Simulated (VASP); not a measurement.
# H10SO4 in VASP: molecular dynamics with r2SCAN+D3(BJ)

Aim: the molecular dynamics of H10SO4 with r2SCAN+D3(BJ).

Everything below comes from runs of VASP 6.6.1. Logs are shortened: lines on timing, memory, paths and dates and some standing lists are left out, and cuts for length are marked.

## (1) The cell of the first run

The cell holds a disordered packing, 15 atoms: a = 6.162 Å, b = 6.162 Å, c = 6.162 Å, α = 90.00°, β = 90.00°, γ = 90.00°.

## (2) Molecular dynamics, r2SCAN+D3(BJ)

File POSCAR:

```
H10SO4
1.0
    6.1622400000      0.0000000000      0.0000000000
    0.0000000000      6.1622400000      0.0000000000
    0.0000000000      0.0000000000      6.1622400000
O H S
4 10 1
Direct
    0.7680903700      0.5653293200      0.4838061200
    0.0309517800      0.3885098100      0.1910931100
    0.3960460100      0.3816914200      0.6912970400
    0.8362454200      0.2464682000      0.8232251200
    0.7646133100      0.7207918900      0.4717123200
    0.8590619800      0.5122202600      0.3620146600
   -0.0311611400      0.3366774800      0.0523042900
    0.1506102800      0.4815227600      0.1520142300
    0.5046158000      0.4483961700      0.5987995300
    0.3580748800      0.2489436400      0.6159680900
    0.6798405900      0.2557787900      0.8403546400
    0.8614935600      0.3594141100      0.7153681600
    0.1237236200      1.0569021200      0.3597187600
    0.1713895900      0.8092240000      0.5603411000
    0.2835639400      0.9135936500      0.4047257300
```

File INCAR.step1:

```
SYSTEM = H10SO4
PREC = Accurate
ENCUT = 520
ISMEAR = -1
SIGMA = 0.02
LREAL = Auto
LASPH = .TRUE.
NELM = 80
NBANDS = 33
ISYM = 0
GGA = PE
ALGO = Normal
EDIFF = 1E-4
LWAVE = .TRUE.
LCHARG = .FALSE.
```

File INCAR.step2:

```
SYSTEM = H10SO4
PREC = Accurate
ENCUT = 520
EDIFF = 1E-5
ISMEAR = -1
SIGMA = 0.02
LREAL = Auto
LASPH = .TRUE.
NELM = 80
ALGO = Normal
ISIF = 2
LWAVE = .FALSE.
LCHARG = .FALSE.
METAGGA = R2SCAN
LMIXTAU = .TRUE.
IVDW = 12
VDW_S6 = 1.0
VDW_S8 = 0.78981345
VDW_A1 = 0.49484001
VDW_A2 = 5.73083694
NBANDS = 33
IBRION = 0
NSW = 40
POTIM = 0.75
TEBEG = 350.0
TEEND = 350.0
ISYM = 0
NELMIN = 4
RANDOM_SEED = 384892 0 0
MDALGO = 3
LANGEVIN_GAMMA = 20 20 20
ISTART = 1
```

File KPOINTS:

```
Automatic mesh
0
G
  1 1 1
  0 0 0
```

Potentials or basis: VASP PAW PBE potentials, release 64 (O, H, S).

Command:

```sh
$ cat potpaw_PBE.64/O/POTCAR potpaw_PBE.64/H/POTCAR potpaw_PBE.64/S/POTCAR > POTCAR
$ cp INCAR.step1 INCAR
$ mpirun -np 1 vasp_gam > vasp.out
$ cp INCAR.step2 INCAR
$ mpirun -np 1 vasp_gam > vasp.out
```

OUTCAR:

```text
SYSTEM = H10SO4
   PREC = Accurate
   ENCUT = 520
   EDIFF = 1E-5
   ISMEAR = -1
   LREAL = Auto
   LASPH = .TRUE.
   NELM = 80
   ISIF = 2
   METAGGA = R2SCAN
   IVDW = 12
   IBRION = 0
   NSW = 40
   POTIM = 0.75
   TEBEG = 350.0
   ISYM = 0
   NELMIN = 4
   ISTART = 1
 IVDW          = 12

 ion  position               nearest neighbor table
   1  0.768  0.565  0.484-   5 0.96   6 0.99
   2  0.031  0.389  0.191-   8 0.96   7 0.99
   3  0.396  0.382  0.691-  10 0.97   9 0.97
   4  0.836  0.246  0.823-  11 0.97  12 0.97
   5  0.765  0.721  0.472-   1 0.96
   6  0.859  0.512  0.362-   1 0.99
   7  0.969  0.337  0.052-   2 0.99
   8  0.151  0.482  0.152-   2 0.96
   9  0.505  0.448  0.599-   3 0.97
  10  0.358  0.249  0.616-   3 0.97
  11  0.680  0.256  0.840-   4 0.97
  12  0.861  0.359  0.715-   4 0.97
  13  0.124  0.057  0.360-  15 1.35
  14  0.171  0.809  0.560-  15 1.35
  15  0.284  0.914  0.405-  14 1.35  13 1.35

IMPORTANT INFORMATION: All symmetrisations will be switched off!
NOSYMM: (Re-)initialisation of all symmetry stuff for point group C_1.

----------------------------------------------------------------------------------------

                                     Primitive cell

  volume of cell :     234.0000

  direct lattice vectors                    reciprocal lattice vectors
     6.162240000  0.000000000  0.000000000     0.162278652  0.000000000  0.000000000
     0.000000000  6.162240000  0.000000000     0.000000000  0.162278652  0.000000000
     0.000000000  0.000000000  6.162240000     0.000000000  0.000000000  0.162278652

  length of vectors
     6.162240000  6.162240000  6.162240000     0.162278652  0.162278652  0.162278652

  position of ions in fractional coordinates (direct lattice)
     0.768090370  0.565329320  0.483806120
     0.030951780  0.388509810  0.191093110
     0.396046010  0.381691420  0.691297040
     0.836245420  0.246468200  0.823225120
     0.764613310  0.720791890  0.471712320
     0.859061980  0.512220260  0.362014660
     0.968838860  0.336677480  0.052304290
     0.150610280  0.481522760  0.152014230
     0.504615800  0.448396170  0.598799530
     0.358074880  0.248943640  0.615968090
     0.679840590  0.255778790  0.840354640
     0.861493560  0.359414110  0.715368160
     0.123723620  0.056902120  0.359718760
     0.171389590  0.809224000  0.560341100
     0.283563940  0.913593650  0.404725730

  ion indices of the primitive-cell ions
   primitive index   ion index
                 1           1
                 2           2
                 3           3
                 4           4
                 5           5
                 6           6
                 7           7
                 8           8
                 9           9
                10          10
[... 59 lines left out ...]
   ISIF   =      2    stress and relaxation
   ISYM   =      0    0-nonsym 1-usesym 2-fastsym
   POTIM  = 0.7500    time-step for ionic-motion
   TEBEG  =  350.0;   TEEND  = 350.0 temperature during run
   PSTRESS=    0.0 pullay stress
   NELECT =      40.0000    total number of electrons
   NUPDOWN=      -1.0000    fix difference up-down
   EMIN   =  10.00;   EMAX   =-10.00  energy-range for DOS
   EFERMI =   0.00;   METHOD = LEGACY
   ISMEAR =    -1;   SIGMA  =   0.02  broadening in eV -4-tet -1-fermi 0-gaus
   EFERMI_NEDOS =   21; number of points for ismear=-14 and -15
   IALGO  =     38    algorithm
   IMIX   =      4    mixing-type and parameters
     AMIX     =   0.40;   BMIX     =  1.00
     AMIX_MAG =   1.60;   BMIX_MAG =  1.00
  volume/ion in A,a.u.               =      15.60       105.27
  Fermi-wavevector in a.u.,A,eV,Ry     =   0.908565  1.716940 11.231489  0.825491
  Thomas-Fermi vector in A             =   2.032507
   LORBIT       =      0    0 simple, 1 ext, 2 COOP (PROOUT), +10 PAW based schemes
   METAGGA = R2SCAN    functional components
   LHFCALC =     F    Hartree Fock is set to
   AEXX    =    0.0000 exact exchange contribution
   IVDW    =    12    specifies the selected vdW correction
   LEPSILON=     F    determine dielectric tensor
   LRPA    =     F    only Hartree local field effects (RPA)
 molecular dynamics for ions
 non-spin polarized calculation
  energy-cutoff  :      520.00
  volume of cell :      234.00
 maximum number of plane-waves:      3178
 NGX is ok and might be reduce to    48
   NGX = 23   NGY = 23   NGZ = 23

--------------------------------------- Ionic step        1  -------------------------------------------

 number of electron      39.9999996 magnetization

 Free energy of the ion-electron system (eV)
  ---------------------------------------------------
  ext. energy  EPLUGINS =         0.00000000
  ---------------------------------------------------
  free energy    TOTEN  =       -78.30392415 eV

  energy without entropy =      -78.30392415  energy(sigma->0) =      -78.30392415

------------------------ aborting loop because EDIFF is reached ----------------------------------------

 Edisp (eV)   -0.21658

 E8    (eV) :    -0.0357
[... 170 lines left out ...]
  ENERGY OF THE ELECTRON-ION-THERMOSTAT SYSTEM (eV)
  ---------------------------------------------------
% ion-electron   TOTEN  =       -78.374005  see above
  kinetic energy EKIN   =         0.531216
  kin. lattice  EKIN_LAT=         0.000000  (temperature  273.98 K)
  nose potential ES     =         0.000000
  nose kinetic   EPS    =         0.000000
  ---------------------------------------------------
  total energy   ETOTAL =       -77.842789 eV

[... ionic steps 4 to 37 ...]

--------------------------------------- Ionic step       38  -------------------------------------------

 number of electron      39.9999999 magnetization

------------------------ aborting loop because EDIFF is reached ----------------------------------------
[... 121 lines left out ...]
--------------------------------------- Ionic step       40  -------------------------------------------

 number of electron      40.0000002 magnetization

 Free energy of the ion-electron system (eV)
  ---------------------------------------------------
  ext. energy  EPLUGINS =         0.00000000
  ---------------------------------------------------
  free energy    TOTEN  =       -77.65939066 eV

  energy without entropy =      -77.65939066  energy(sigma->0) =      -77.65939066

 E-fermi :  -3.6336     XC(G=0):  -5.6122

 val. band max:       -4.2198152373   @ k =   0.0000   0.0000   0.0000
 cond. band min:       0.6132715004   @ k =   0.0000   0.0000   0.0000
 fundamental gap:      4.8330867377
 Fermi energy:        -3.6335782887

 k-point     1 :       0.0000    0.0000    0.0000
  band No.  band energies     occupation
      1     -24.8580      2.00000
      2     -24.3505      2.00000
      3     -23.7003      2.00000
      4     -23.4466      2.00000
      5     -16.8438      2.00000
      6     -11.3807      2.00000
[... 24 lines left out ...]
     31       6.5557      0.00000
     32       7.0703      0.00000
 [bands above 32 left out]

------------------------ aborting loop because EDIFF is reached ----------------------------------------

 Edisp (eV)   -0.21725

 E8    (eV) :    -0.0358
[... 44 lines left out ...]
  ENERGY OF THE ELECTRON-ION-THERMOSTAT SYSTEM (eV)
  ---------------------------------------------------
% ion-electron   TOTEN  =       -77.876642  see above
  kinetic energy EKIN   =         0.578944
  kin. lattice  EKIN_LAT=         0.000000  (temperature  298.59 K)
  nose potential ES     =         0.000000
  nose kinetic   EPS    =         0.000000
  ---------------------------------------------------
  total energy   ETOTAL =       -77.297698 eV
```

It took 39 min on 1 thread of AMD EPYC 7R43 (Zen 3), shared host; peak memory 0.35 GiB.

Results:

| Item | Value |
| --- | --- |
| Dispersion energy per atom | -0.014 eV |

Step by step:
| step | potential energy change (eV) | largest force (eV/Å) | pressure (GPa) | volume (Å³) | temperature (K) |
| --- | --- | --- | --- | --- | --- |
| 1 | 0.0000 | 0.2806 | -0.51 | 234.00 | 336 |
| 2 | 0.0417 | 1.8765 | -0.64 | 234.00 | 313 |
| 3 | 0.1465 | 3.5048 | -0.65 | 234.00 | 274 |
| 4 | 0.2283 | 4.0845 | -0.73 | 234.00 | 226 |
| 5 | 0.2157 | 3.3499 | -0.84 | 234.00 | 227 |
| 6 | 0.1614 | 2.0728 | -1.03 | 234.00 | 256 |
| 7 | 0.1379 | 1.2981 | -1.15 | 234.00 | 260 |
| 8 | 0.1815 | 1.5710 | -1.05 | 234.00 | 240 |
| 9 | 0.2712 | 2.7863 | -0.80 | 234.00 | 204 |
| 10 | 0.3487 | 3.5421 | -0.66 | 234.00 | 172 |
| 11 | 0.3552 | 3.5676 | -0.57 | 234.00 | 173 |
| 12 | 0.2919 | 2.5886 | -0.61 | 234.00 | 205 |
| 13 | 0.2358 | 1.5553 | -0.76 | 234.00 | 226 |
| 14 | 0.2582 | 1.5626 | -0.79 | 234.00 | 219 |
| 15 | 0.3380 | 2.8788 | -0.59 | 234.00 | 205 |
| 16 | 0.3993 | 3.8063 | -0.43 | 234.00 | 200 |
| 17 | 0.3790 | 3.5783 | -0.46 | 234.00 | 216 |
| 18 | 0.2913 | 2.5539 | -0.54 | 234.00 | 256 |
| 19 | 0.2120 | 1.2558 | -0.60 | 234.00 | 312 |
| 20 | 0.2249 | 1.3055 | -0.60 | 234.00 | 342 |
| 21 | 0.3443 | 2.7733 | -0.39 | 234.00 | 302 |
| 22 | 0.4785 | 3.7552 | -0.15 | 234.00 | 239 |
| 23 | 0.5107 | 4.0486 | -0.29 | 234.00 | 234 |
| 24 | 0.4226 | 3.3900 | -0.64 | 234.00 | 289 |
| 25 | 0.3373 | 1.7430 | -1.05 | 234.00 | 336 |
| 26 | 0.3520 | 1.5390 | -1.29 | 234.00 | 324 |
| 27 | 0.4633 | 2.6546 | -1.27 | 234.00 | 267 |
| 28 | 0.5704 | 4.2076 | -1.18 | 234.00 | 221 |
| 29 | 0.5790 | 4.5436 | -1.17 | 234.00 | 216 |
| 30 | 0.4902 | 3.6663 | -1.24 | 234.00 | 250 |
| 31 | 0.4092 | 2.2897 | -1.23 | 234.00 | 297 |
| 32 | 0.3845 | 1.7720 | -1.07 | 234.00 | 310 |
| 33 | 0.4445 | 2.4059 | -0.70 | 234.00 | 287 |
| 34 | 0.5522 | 3.1508 | -0.24 | 234.00 | 253 |
| 35 | 0.5995 | 3.9436 | 0.12 | 234.00 | 243 |
| 36 | 0.5450 | 3.6484 | 0.18 | 234.00 | 296 |
| 37 | 0.4690 | 2.6967 | 0.02 | 234.00 | 342 |
| 38 | 0.4661 | 2.5477 | -0.31 | 234.00 | 337 |
| 39 | 0.5511 | 3.0952 | -0.64 | 234.00 | 323 |
| 40 | 0.6439 | 3.6980 | -0.98 | 234.00 | 299 |

Caveat: the k points lie up to 1.02 Å⁻¹ apart; the PAW data sets were made with another functional, which shifts forces and pressure a little.
